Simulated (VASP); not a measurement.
Level of theory: PBE GGA, VASP's PBE PAW potentials (set 64) (plane waves; VASP).

A VASP calculation is set up with these files.

File KPOINTS:
```
Automatic mesh
0
Gamma
1 1 1
0 0 0
```

### INCAR
```
ALGO  =  Fast
EDIFF  =  1E-5
EDIFFG  =  -0.03
ENCUT  =  400
GGA  =  PE
IBRION  =  2
ISIF  =  2
ISMEAR  =  0
ISYM  =  0
LASPH  =  .True.
LCHARG  =  .False.
LMAXMIX  =  4
LREAL  =  Auto
LWAVE  =  .True.
NELM  =  100
NELMIN  =  4
NSW  =  60
PREC  =  Normal
SIGMA  =  0.05
SYSTEM  =  Ga36HN35
```

File POSCAR:
```
Ga36HN35
1
    9.7351913568     0.0000000000     0.0000000000
   -4.8675956784     8.4309217911     0.0000000000
    0.0000000000     0.0000000000    10.5595626730
Ga N H
36 35 1
Direct
  0.2222220000   0.1111110000   0.2495400000
  0.1111110000   0.2222220000   0.4995400000
  0.2222220000   0.1111110000   0.7495400000
  0.1111110000   0.2222220000   0.9995400000
  0.2222220000   0.4444440000   0.2495400000
  0.1111110000   0.5555560000   0.4995400000
  0.2222220000   0.4444440000   0.7495400000
  0.1111110000   0.5555560000   0.9995400000
  0.2222220000   0.7777780000   0.2495400000
  0.1111110000   0.8888890000   0.4995400000
  0.2222220000   0.7777780000   0.7495400000
  0.1111110000   0.8888890000   0.9995400000
  0.5555560000   0.1111110000   0.2495400000
  0.4425980000   0.2171350000   0.4990360000
  0.5555560000   0.1111110000   0.7495400000
  0.4444440000   0.2222220000   0.9995400000
  0.5549350000   0.4401000000   0.2492630000
  0.4419700000   0.5563130000   0.5020260000
  0.5555560000   0.4444440000   0.7495400000
  0.4444440000   0.5555560000   0.9995400000
  0.5555560000   0.7777780000   0.2495400000
  0.4444440000   0.8888890000   0.4995400000
  0.5555560000   0.7777780000   0.7495400000
  0.4444440000   0.8888890000   0.9995400000
  0.8888890000   0.1111110000   0.2495400000
  0.7777780000   0.2222220000   0.4995400000
  0.8888890000   0.1111110000   0.7495400000
  0.7777780000   0.2222220000   0.9995400000
  0.8888890000   0.4444440000   0.2495400000
  0.7750340000   0.5531680000   0.5004400000
  0.8888890000   0.4444440000   0.7495400000
  0.7777780000   0.5555560000   0.9995400000
  0.8888890000   0.7777780000   0.2495400000
  0.7777780000   0.8888890000   0.4995400000
  0.8888890000   0.7777780000   0.7495400000
  0.7777780000   0.8888890000   0.9995400000
  0.2225100000   0.1071680000   0.4337880000
  0.1111110000   0.2222220000   0.1879600000
  0.2222220000   0.1111110000   0.9379600000
  0.1111110000   0.2222220000   0.6879600000
  0.2236510000   0.4412740000   0.4394150000
  0.1111110000   0.5555560000   0.1879600000
  0.2222220000   0.4444440000   0.9379600000
  0.1111110000   0.5555560000   0.6879600000
  0.2222220000   0.7777780000   0.4379600000
  0.1111110000   0.8888890000   0.1879600000
  0.2222220000   0.7777780000   0.9379600000
  0.1111110000   0.8888890000   0.6879600000
  0.5609610000   0.1151450000   0.4369800000
  0.4410370000   0.2182430000   0.1844060000
  0.5555560000   0.1111110000   0.9379600000
  0.4483740000   0.2269460000   0.6910150000
  0.4454860000   0.5580620000   0.1880180000
  0.5555560000   0.4444440000   0.9379600000
  0.4403490000   0.5532310000   0.6887650000
  0.5527410000   0.7817020000   0.4400970000
  0.4444440000   0.8888890000   0.1879600000
  0.5555560000   0.7777780000   0.9379600000
  0.4444440000   0.8888890000   0.6879600000
  0.8888890000   0.1111110000   0.4379600000
  0.7777780000   0.2222220000   0.1879600000
  0.8888890000   0.1111110000   0.9379600000
  0.7777780000   0.2222220000   0.6879600000
  0.8851120000   0.4405200000   0.4340420000
  0.7796500000   0.5503200000   0.1908680000
  0.8888890000   0.4444440000   0.9379600000
  0.7745950000   0.5546340000   0.6920670000
  0.8876600000   0.7828120000   0.4414630000
  0.7777780000   0.8888890000   0.1879600000
  0.8888890000   0.7777780000   0.9379600000
  0.7777780000   0.8888890000   0.6879600000
  0.5576360000   0.4475670000   0.4384490000
```

POTCAR, in this order: Ga N H (PBE.64 set). Program: vasp_gam.

### Question
What will the output report for the largest plane-wave count, FFT grid (NGX, NGY, NGZ)?

### Answer

| Quantity | Value |
|---|---|
| largest plane-wave count | 7908 |
| FFT grid (NGX, NGY, NGZ) | 48 × 48 × 54 |

The cell is a supercell of wurtzite GaN with one N atom replaced by H. The run is not spin-polarised, so no state with unpaired spins was tried.
